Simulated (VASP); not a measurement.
Data:

```yaml
crystal:
  lattice:
    - [3.76735, -1.90983, -0.00272]
    - [3.76735, 1.90983, -0.00272]
    - [2.78201, 0.00000, 3.18968]
  atoms:
    - { symbol: As, position: [0.22709, 0.22709, 0.22709] }
    - { symbol: As, position: [0.77291, 0.77291, 0.77291] }
```

These are PBE GGA, VASP's PBE PAW potentials (set 64) (plane waves; VASP) values and carry that method's errors. Run with 480 eV cut-off, 10×10×10 Γ-centred mesh, first-order Methfessel-Paxton smearing of 0.10 eV, potentials As.

Question: Which forces act on the atoms, in eV/Å?

Answer: 
```json
[
 {"atom": "As1", "Fx": "-0.143", "Fy": "0.000", "Fz": "-0.026"},
 {"atom": "As2", "Fx": "0.143", "Fy": "0.000", "Fz": "0.026"}
]
```

Question: Give the stress tensor in GPa (positive for a compressed cell).

Answer: 
```
-1.23   0.00   0.38
 0.00  -0.95   0.00
 0.38   0.00  -1.51
```
The pressure is its mean diagonal, -1.23 GPa.

The compound is As in the a7 structure. This cell was strained or had an atom moved on purpose.
